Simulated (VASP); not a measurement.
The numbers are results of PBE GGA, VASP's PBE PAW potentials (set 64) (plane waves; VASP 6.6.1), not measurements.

VASP ran on this input.

**INCAR**
```
# general
SYSTEM   =  B32N31
PREC     =  Normal
ENCUT    =  400
LREAL    =  Auto
LASPH    =  .TRUE.
ISYM     =  0
NELECT   =  249.0

# electronic loop
EDIFF    =  1E-5
NELM     =  100
NELMIN   =  4
ALGO     =  Fast

# smearing
ISMEAR   =  0
SIGMA    =  0.05

# functional
GGA      =  PE

# spin
ISPIN    =  2
MAGMOM   =  63*0.0159
NUPDOWN  =  1

# ions
IBRION   =  2
NSW      =  60
ISIF     =  2
EDIFFG   =  -0.03

# output
LWAVE    =  .TRUE.
LCHARG   =  .FALSE.
LORBIT   =  10
```

File POSCAR:
```
B32N31
1
    7.2488848260     0.0000000000     0.0000000000
    0.0000000000     7.2488848260     0.0000000000
   -0.0000000000    -0.0000000000     7.2488848260
B N
32 31
Direct
  0.5000000000   0.0000000000   0.0000000000
  0.7542500000   0.2443960000   0.0027680000
  0.7565400000   0.0004990000   0.2501000000
  0.0000000000   0.0000000000   0.0000000000
  0.2500000000   0.2500000000   0.0000000000
  0.5034640000   0.5003420000   0.0042300000
  0.7500000000   0.7500000000   0.0000000000
  0.2500000000   0.0000000000   0.2500000000
  0.5027990000   0.2568010000   0.2518910000
  0.7433380000   0.4950150000   0.2520100000
  0.5023430000   0.0048060000   0.4966110000
  0.7568420000   0.2444690000   0.5041040000
  0.7500000000   0.0000000000   0.7500000000
  0.0000000000   0.5000000000   0.0000000000
  0.2500000000   0.7500000000   0.0000000000
  0.0000000000   0.2500000000   0.2500000000
  0.2509300000   0.5001480000   0.2500930000
  0.4935730000   0.7458280000   0.2467210000
  0.0000000000   0.0000000000   0.5000000000
  0.2448550000   0.2553360000   0.4945690000
  0.5049040000   0.4932310000   0.4948080000
  0.7539510000   0.7458770000   0.4992010000
  0.2500000000   0.0000000000   0.7500000000
  0.4990230000   0.2521100000   0.7493740000
  0.7498040000   0.4956120000   0.7454940000
  0.0000000000   0.7500000000   0.2500000000
  0.0000000000   0.5000000000   0.5000000000
  0.2500000000   0.7500000000   0.5000000000
  0.0000000000   0.2500000000   0.7500000000
  0.2500000000   0.5000000000   0.7500000000
  0.5000000000   0.7500000000   0.7500000000
  0.0000000000   0.7500000000   0.7500000000
  0.6196410000   0.1265320000   0.1221840000
  0.8809870000   0.3797330000   0.1291490000
  0.8812910000   0.1288130000   0.3762530000
  0.1250000000   0.1250000000   0.1250000000
  0.3787780000   0.3756750000   0.1202730000
  0.6279950000   0.6183040000   0.1251820000
  0.8750000000   0.8750000000   0.1250000000
  0.3797080000   0.1264600000   0.3743830000
  0.8681490000   0.6190840000   0.3759450000
  0.6282700000   0.1318770000   0.6184210000
  0.8691190000   0.3719870000   0.6192700000
  0.8750000000   0.1250000000   0.8750000000
  0.1250000000   0.6250000000   0.1250000000
  0.3750000000   0.8750000000   0.1250000000
  0.1250000000   0.3750000000   0.3750000000
  0.3744390000   0.6256050000   0.3760590000
  0.6250000000   0.8750000000   0.3750000000
  0.1250000000   0.1250000000   0.6250000000
  0.3683970000   0.3696250000   0.6214780000
  0.6221070000   0.6255510000   0.6196640000
  0.8750000000   0.8750000000   0.6250000000
  0.3750000000   0.1250000000   0.8750000000
  0.6250000000   0.3750000000   0.8750000000
  0.8750000000   0.6250000000   0.8750000000
  0.1250000000   0.8750000000   0.3750000000
  0.1250000000   0.6250000000   0.6250000000
  0.3750000000   0.8750000000   0.6250000000
  0.1250000000   0.3750000000   0.8750000000
  0.3750000000   0.6250000000   0.8750000000
  0.6250000000   0.8750000000   0.8750000000
  0.1250000000   0.8750000000   0.8750000000
```

KPOINTS:
```
kpoints
0
G
  1 1 1
0 0 0
```

POTCAR, in this order: B N (PBE.64 set). Program: vasp_gam.

The run wrote:

OSZICAR:
```
...
RMM:   2    -0.559283652352E+03   -0.48756E-04   -0.24019E-03   632   0.135E-01    0.432E-02
RMM:   3    -0.559283629653E+03    0.22699E-04   -0.44840E-04   632   0.532E-02    0.214E-02
RMM:   4    -0.559283633361E+03   -0.37085E-05   -0.65545E-05   568   0.203E-02
  17 F= -.55928363E+03 E0= -.55928363E+03  d E =-.467644E-01  mag=     1.0000
       N       E                     dE             d eps       ncg     rms          rms(c)
DAV:   1    -0.559345865408E+03   -0.62236E-01   -0.50367E-01   728   0.201E+00    0.162E-01
RMM:   2    -0.559346059438E+03   -0.19403E-03   -0.96312E-03   632   0.270E-01    0.868E-02
RMM:   3    -0.559345969176E+03    0.90262E-04   -0.18014E-03   632   0.107E-01    0.435E-02
RMM:   4    -0.559345984439E+03   -0.15263E-04   -0.26463E-04   638   0.411E-02    0.264E-02
RMM:   5    -0.559345987309E+03   -0.28695E-05   -0.38307E-05   475   0.180E-02
  18 F= -.55934599E+03 E0= -.55934599E+03  d E =-.109118E+00  mag=     1.0000
       N       E                     dE             d eps       ncg     rms          rms(c)
DAV:   1    -0.559442074909E+03   -0.96090E-01   -0.20173E+00   688   0.402E+00    0.325E-01
RMM:   2    -0.559442808510E+03   -0.73360E-03   -0.38553E-02   632   0.539E-01    0.170E-01
RMM:   3    -0.559442440679E+03    0.36783E-03   -0.72559E-03   632   0.213E-01    0.842E-02
RMM:   4    -0.559442502382E+03   -0.61704E-04   -0.10519E-03   638   0.816E-02    0.488E-02
RMM:   5    -0.559442511793E+03   -0.94108E-05   -0.15479E-04   630   0.365E-02    0.239E-02
RMM:   6    -0.559442515900E+03   -0.41065E-05   -0.37251E-05   462   0.156E-02
  19 F= -.55944252E+03 E0= -.55944252E+03  d E =-.205647E+00  mag=     1.0000
       N       E                     dE             d eps       ncg     rms          rms(c)
DAV:   1    -0.559520475518E+03   -0.77964E-01   -0.80703E+00   688   0.804E+00    0.651E-01
RMM:   2    -0.559523456376E+03   -0.29809E-02   -0.15413E-01   632   0.108E+00    0.340E-01
RMM:   3    -0.559521968814E+03    0.14876E-02   -0.28729E-02   632   0.425E-01    0.169E-01
RMM:   4    -0.559522210202E+03   -0.24139E-03   -0.41939E-03   638   0.162E-01    0.975E-02
RMM:   5    -0.559522244731E+03   -0.34529E-04   -0.60732E-04   633   0.716E-02    0.479E-02
RMM:   6    -0.559522259759E+03   -0.15028E-04   -0.14752E-04   615   0.309E-02    0.140E-02
RMM:   7    -0.559522260586E+03   -0.82765E-06   -0.37648E-05   462   0.134E-02
  20 F= -.55952226E+03 E0= -.55952226E+03  d E =-.285392E+00  mag=     1.0000
       N       E                     dE             d eps       ncg     rms          rms(c)
DAV:   1    -0.559537789190E+03   -0.15529E-01   -0.14424E-01   720   0.108E+00    0.103E-01
RMM:   2    -0.559537968718E+03   -0.17953E-03   -0.33157E-03   632   0.162E-01    0.504E-02
RMM:   3    -0.559537960324E+03    0.83937E-05   -0.46304E-04   633   0.573E-02    0.301E-02
RMM:   4    -0.559537960416E+03   -0.92296E-07   -0.99433E-05   618   0.238E-02
  21 F= -.55953796E+03 E0= -.55953796E+03  d E =-.156998E-01  mag=     1.0000
       N       E                     dE             d eps       ncg     rms          rms(c)
DAV:   1    -0.559565386263E+03   -0.27426E-01   -0.12957E+00   656   0.324E+00    0.306E-01
RMM:   2    -0.559566985606E+03   -0.15993E-02   -0.29198E-02   632   0.481E-01    0.153E-01
RMM:   3    -0.559566917554E+03    0.68052E-04   -0.40604E-03   633   0.170E-01    0.908E-02
RMM:   4    -0.559566917928E+03   -0.37418E-06   -0.85662E-04   636   0.702E-02    0.436E-02
RMM:   5    -0.559566935229E+03   -0.17301E-04   -0.13487E-04   621   0.320E-02    0.229E-02
RMM:   6    -0.559566937207E+03   -0.19785E-05   -0.28787E-05   434   0.128E-02
  22 F= -.55956694E+03 E0= -.55956694E+03  d E =-.446766E-01  mag=     1.0000
       N       E                     dE             d eps       ncg     rms          rms(c)
DAV:   1    -0.559537452960E+03    0.29482E-01   -0.51852E+00   696   0.649E+00    0.608E-01
RMM:   2    -0.559543780707E+03   -0.63277E-02   -0.11679E-01   632   0.963E-01    0.300E-01
RMM:   3    -0.559543505186E+03    0.27552E-03   -0.16397E-02   634   0.340E-01    0.177E-01
RMM:   4    -0.559543505065E+03    0.12111E-06   -0.33274E-03   635   0.139E-01    0.799E-02
RMM:   5    -0.559543565398E+03   -0.60334E-04   -0.52476E-04   636   0.637E-02    0.426E-02
RMM:   6    -0.559543578621E+03   -0.13223E-04   -0.13034E-04   611   0.259E-02    0.137E-02
RMM:   7    -0.559543579868E+03   -0.12465E-05   -0.20788E-05   414   0.107E-02
  23 F= -.55954358E+03 E0= -.55954358E+03  d E =-.213193E-01  mag=     1.0000
       N       E                     dE             d eps       ncg     rms          rms(c)
DAV:   1    -0.559568320288E+03   -0.24742E-01   -0.26639E+00   656   0.465E+00    0.424E-01
RMM:   2    -0.559571445306E+03   -0.31250E-02   -0.58956E-02   632   0.686E-01    0.214E-01
RMM:   3    -0.559571281186E+03    0.16412E-03   -0.83778E-03   633   0.243E-01    0.124E-01
RMM:   4    -0.559571290062E+03   -0.88760E-05   -0.17324E-03   636   0.991E-02    0.568E-02
RMM:   5    -0.559571319018E+03   -0.28956E-04   -0.26104E-04   635   0.451E-02    0.306E-02
RMM:   6    -0.559571324717E+03   -0.56988E-05   -0.63144E-05   492   0.184E-02
  24 F= -.55957132E+03 E0= -.55957132E+03  d E =-.490641E-01  mag=     1.0000
       N       E                     dE             d eps       ncg     rms          rms(c)
DAV:   1    -0.559576016033E+03   -0.46970E-02   -0.11582E-01   720   0.964E-01    0.731E-02
RMM:   2    -0.559576147457E+03   -0.13142E-03   -0.19369E-03   632   0.124E-01    0.386E-02
RMM:   3    -0.559576145804E+03    0.16534E-05   -0.24638E-04   633   0.437E-02    0.203E-02
RMM:   4    -0.559576146389E+03   -0.58493E-06   -0.53285E-05   534   0.184E-02
  25 F= -.55957615E+03 E0= -.55957615E+03  d E =-.482167E-02  mag=     1.0000
       N       E                     dE             d eps       ncg     rms          rms(c)
DAV:   1    -0.559580992921E+03   -0.48471E-02   -0.91465E-01   656   0.271E+00    0.208E-01
RMM:   2    -0.559582038332E+03   -0.10454E-02   -0.15353E-02   632   0.348E-01    0.110E-01
RMM:   3    -0.559582030499E+03    0.78330E-05   -0.19797E-03   634   0.123E-01    0.579E-02
RMM:   4    -0.559582037066E+03   -0.65663E-05   -0.41166E-04   635   0.505E-02    0.267E-02
RMM:   5    -0.559582046947E+03   -0.98818E-05   -0.64226E-05   528   0.222E-02
  26 F= -.55958205E+03 E0= -.55958205E+03  d E =-.107222E-01  mag=     1.0000
       N       E                     dE             d eps       ncg     rms          rms(c)
DAV:   1    -0.559583664294E+03   -0.16272E-02   -0.63335E-02   728   0.717E-01    0.614E-02
RMM:   2    -0.559583746729E+03   -0.82435E-04   -0.11984E-03   632   0.969E-02    0.314E-02
RMM:   3    -0.559583749757E+03   -0.30277E-05   -0.16563E-04   638   0.342E-02    0.184E-02
RMM:   4    -0.559583749475E+03    0.28177E-06   -0.32996E-05   453   0.144E-02
  27 F= -.55958375E+03 E0= -.55958375E+03  d E =-.170253E-02  mag=     1.0000
       N       E                     dE             d eps       ncg     rms          rms(c)
DAV:   1    -0.559584446212E+03   -0.69646E-03   -0.11645E-01   656   0.972E-01    0.823E-02
RMM:   2    -0.559584597439E+03   -0.15123E-03   -0.21875E-03   632   0.131E-01    0.426E-02
RMM:   3    -0.559584603517E+03   -0.60788E-05   -0.29787E-04   638   0.461E-02    0.254E-02
RMM:   4    -0.559584602648E+03    0.86971E-06   -0.57615E-05   536   0.191E-02
  28 F= -.55958460E+03 E0= -.55958460E+03  d E =-.255570E-02  mag=     1.0000
       N       E                     dE             d eps       ncg     rms          rms(c)
DAV:   1    -0.559585128656E+03   -0.52514E-03   -0.45138E-02   688   0.607E-01    0.435E-02
RMM:   2    -0.559585171233E+03   -0.42577E-04   -0.70665E-04   632   0.741E-02    0.231E-02
RMM:   3    -0.559585171115E+03    0.11856E-06   -0.10695E-04   624   0.268E-02    0.124E-02
RMM:   4    -0.559585171574E+03   -0.45964E-06   -0.20308E-05   411   0.107E-02
  29 F= -.55958517E+03 E0= -.55958517E+03  d E =-.568927E-03  mag=     1.0000
```

**OUTCAR**
```
------------------------ aborting loop because EDIFF is reached ----------------------------------------
  FORCE on cell =-STRESS in cart. coord.  units (eV):
  Direction    XX          YY          ZZ          XY          YZ          ZX
  --------------------------------------------------------------------------------------
  Total      -31.4463003    -31.3975641    -31.4058194      0.0510658      0.0232253     -0.0350559
  in kB     -132.2715801   -132.0665826   -132.1013067      0.2147966      0.0976919     -0.1474545
  external PRESSURE =    -132.1464898 kB  Pullay stress =       0.0000000 kB
  volume of cell :      380.90
      direct lattice vectors                 reciprocal lattice vectors
     7.248884826  0.000000000  0.000000000     0.137952254  0.000000000  0.000000000
     0.000000000  7.248884826  0.000000000     0.000000000  0.137952254  0.000000000
     0.000000000  0.000000000  7.248884826     0.000000000  0.000000000  0.137952254
  FREE ENERGIE OF THE ION-ELECTRON SYSTEM (eV)
  ---------------------------------------------------
  free  energy   TOTEN  =      -559.5851715742 eV

  energy  without entropy=     -559.5851715742  energy(sigma->0) =     -559.58517157

 total charge

# of ion       s       p       d       tot
------------------------------------------
    1        0.668   1.329   0.000   1.997
    2        0.668   1.339   0.000   2.006
    3        0.668   1.339   0.000   2.006
    4        0.668   1.345   0.000   2.013
    5        0.668   1.329   0.000   1.997
    6        0.668   1.339   0.000   2.006
    7        0.668   1.329   0.000   1.997
    8        0.668   1.329   0.000   1.997
    9        0.717   1.317   0.000   2.034
   10        0.717   1.317   0.000   2.034
   11        0.668   1.339   0.000   2.007
   12        0.717   1.317   0.000   2.033
   13        0.668   1.329   0.000   1.997
   14        0.668   1.330   0.000   1.997
   15        0.668   1.344   0.000   2.012
   16        0.667   1.338   0.000   2.006
   17        0.667   1.338   0.000   2.006
   18        0.668   1.339   0.000   2.006
   19        0.668   1.329   0.000   1.997
   20        0.668   1.339   0.000   2.006
   21        0.717   1.316   0.000   2.033
   22        0.668   1.339   0.000   2.007
   23        0.668   1.345   0.000   2.013
   24        0.668   1.339   0.000   2.006
   25        0.668   1.339   0.000   2.006
   26        0.668   1.329   0.000   1.997
   27        0.667   1.338   0.000   2.006
   28        0.668   1.329   0.000   1.997
   29        0.668   1.330   0.000   1.997
   30        0.668   1.329   0.000   1.997
   31        0.668   1.329   0.000   1.997
   32        0.668   1.345   0.000   2.013
   33        1.225   2.704   0.000   3.929
   34        1.225   2.705   0.000   3.929
   35        1.225   2.704   0.000   3.929
   36        1.219   2.710   0.000   3.929
   37        1.225   2.704   0.000   3.929
   38        1.225   2.704   0.000   3.929
   39        1.219   2.710   0.000   3.930
   40        1.225   2.705   0.000   3.929
   41        1.225   2.704   0.000   3.929
   42        1.225   2.704   0.000   3.929
   43        1.225   2.704   0.000   3.929
   44        1.219   2.710   0.000   3.929
   45        1.219   2.710   0.000   3.929
   46        1.219   2.710   0.000   3.929
   47        1.221   2.721   0.000   3.942
   48        1.225   2.704   0.000   3.929
   49        1.221   2.721   0.000   3.942
   50        1.219   2.710   0.000   3.929
   51        1.225   2.704   0.000   3.929
   52        1.225   2.704   0.000   3.929
   53        1.219   2.710   0.000   3.930
   54        1.219   2.710   0.000   3.929
   55        1.221   2.721   0.000   3.942
   56        1.219   2.710   0.000   3.929
   57        1.225   2.706   0.000   3.931
   58        1.219   2.710   0.000   3.930
   59        1.219   2.710   0.000   3.930
   60        1.225   2.706   0.000   3.931
   61        1.219   2.710   0.000   3.929
   62        1.225   2.706   0.000   3.931
   63        1.219   2.706   0.000   3.925
--------------------------------------------------
tot         59.448 126.618   0.000 186.066

 magnetization (x)

# of ion       s       p       d       tot
------------------------------------------
    1        0.001   0.003   0.000   0.004
    2        0.001   0.001   0.000   0.002
    3        0.001   0.001   0.000   0.002
    4        0.001  -0.000   0.000   0.001
    5        0.001   0.003   0.000   0.004
    6        0.001   0.001   0.000   0.002
    7        0.001   0.003   0.000   0.004
    8        0.001   0.003   0.000   0.004
    9        0.007   0.071   0.000   0.078
   10        0.007   0.071   0.000   0.077
   11        0.001   0.001   0.000   0.002
   12        0.007   0.072   0.000   0.078
   13        0.001   0.003   0.000   0.004
   14        0.001   0.003   0.000   0.004
   15        0.001  -0.000   0.000   0.001
   16        0.001   0.001   0.000   0.002
   17        0.001   0.001   0.000   0.002
   18        0.001   0.001   0.000   0.002
...
```
(Selected blocks of OUTCAR.)

CONTCAR:
```
B32N31
   1.00000000000000
     7.2488848260000003    0.0000000000000000    0.0000000000000000
     0.0000000000000000    7.2488848260000003    0.0000000000000000
     0.0000000000000000    0.0000000000000000    7.2488848260000003
  B               N
    32    31
Direct
     0.4981869199798142    0.9976926579883975    0.9974800172708438
     0.7492921229346924    0.2506901698129225    0.9988194188196381
     0.7493093795135325    0.9990625863528994    0.2504002466785014
     0.0001925805615162    0.9997651586018349    0.9994773087428926
     0.2481034967644797    0.2475907838917890    0.9975339203944807
     0.5011381826257045    0.4988275831772074    0.9989809329698170
     0.7524309572451207    0.7518684689013613    0.9974194636400705
     0.2481165572239195    0.9976923967939559    0.2474852851699491
     0.4804750320021310    0.2298020871564157    0.2298810712480383
     0.7700933181220336    0.5196310032973607    0.2296912974033747
     0.5010236723067099    0.9989851309100950    0.4987578472005732
     0.7695843035839017    0.2302206410307167    0.5191402017168580
     0.7523672846680772    0.9978400109240394    0.7514627963403119
     0.0023686982062521    0.5017264140819104    0.9974483131863816
     0.2502727597835903    0.7496462224315532    0.9995190506025924
     0.0007582399505097    0.2506643929077784    0.2504034921616816
     0.2496068200829827    0.4987265095142003    0.2505183829186923
     0.5011223043004888    0.7504505799907153    0.2504526928040066
     0.0021889199366215    0.9978721162193812    0.5014706720540999
     0.2496129764606639    0.2506243428584252    0.4986618690923582
     0.4807889370987689    0.5194795131498071    0.5192926601956993
     0.7494814676941455    0.7505469855033534    0.4986433517753319
     0.2501941867595054    0.9996906340961863    0.7495212067227546
     0.5011041224081523    0.2506143814340326    0.7503196889159310
     0.7494229653235441    0.4989215366656750    0.7502859618392880
     0.0023106616065889    0.7517974456321866    0.2474431077626221
     0.0009385867698687    0.4988568454450881    0.4986314279789021
     0.2482026110915632    0.7516942318661488    0.5016354043143656
     0.0021759535875318    0.2477178753100802    0.7514171906867416
     0.2483018838832970    0.5016748275865039    0.7515059922118397
     0.4982835576429654    0.7517559359434746    0.7515983152634640
     0.0003332366491117    0.7497369820507125    0.7494229629896889
     0.6251304819689188    0.1262515665144079    0.1259946124092375
     0.8737185425019286    0.3749227255707396    0.1259828061802711
     0.8734638748125402    0.1264083144702617    0.3745623727002134
     0.1244242093750116    0.1248613864388865    0.1246923516483776
     0.3767925176745087    0.3745283045075436    0.1262113170923688
     0.6253029699018758    0.6232500686800377    0.1260655773425311
     0.8751021123435576    0.8754437303185993    0.1246664540359190
     0.3767325417624882    0.1261097561850641    0.3745486850111433
     0.8737796908503538    0.6233080365598054    0.3743948251910686
     0.6251808686984411    0.1262738403544473    0.6230411668418477
     0.8735483044005977    0.3747012062023700    0.6229115267229128
     0.8750784386867869    0.1249836356427368    0.8751201009782200
     0.1259693386878834    0.6244790240680688    0.1247100514189333
     0.3754023000211426    0.8740637331908827    0.1247020123266557
     0.1252062061994167    0.3746582224530337    0.3745753383528240
     0.3769124043728984    0.6231588598518013    0.3746569477606742
     0.6252321522612985    0.8747845214215841    0.3746011949198377
     0.1258865449456273    0.1249384065599888    0.6243133915014186
     0.3769271457879597    0.3747754793285681    0.6230129953197828
     0.6254033890753617    0.6233403605057718    0.6230449578023894
     0.8751937133645876    0.8741729244828833    0.6243052790302742
     0.3753397462189647    0.1248359878924046    0.8738840423906920
     0.6252415966365137    0.3748075040340306    0.8746192747537308
     0.8752528477358623    0.6245967108981172    0.8738454193012113
     0.1252353297412122    0.8747584336988454    0.3745447341720158
     0.1246206894787988    0.6244874592544016    0.6243445965737391
     0.3753333942060134    0.8753094354693042    0.6244680682342481
     0.1252762113166420    0.3746601570814472    0.8744236395143239
     0.3754426946473336    0.6244876533217597    0.8752422161738665
     0.6253419602301872    0.8747899905282919    0.8744929525921207
     0.1252420853275048    0.8747021129877363    0.8745345406353648
```

At this cut-off the stress carries a Pulay error, which pulls relaxed volumes low. The cell is charged, with a uniform compensating background. Its total energy therefore depends on the arbitrary zero of the average potential, and the large negative pressure comes mostly from this, so it isn't a real tension in the crystal. The lattice was held fixed, and only the atoms relaxed. The supercell is sampled at Γ alone, which is coarse: total energies, pressure and levels can be off, energies of defects by several tenths of an eV.

The cell is a supercell with a defect, built from BN (zinc blende): vac_N, charge +2.
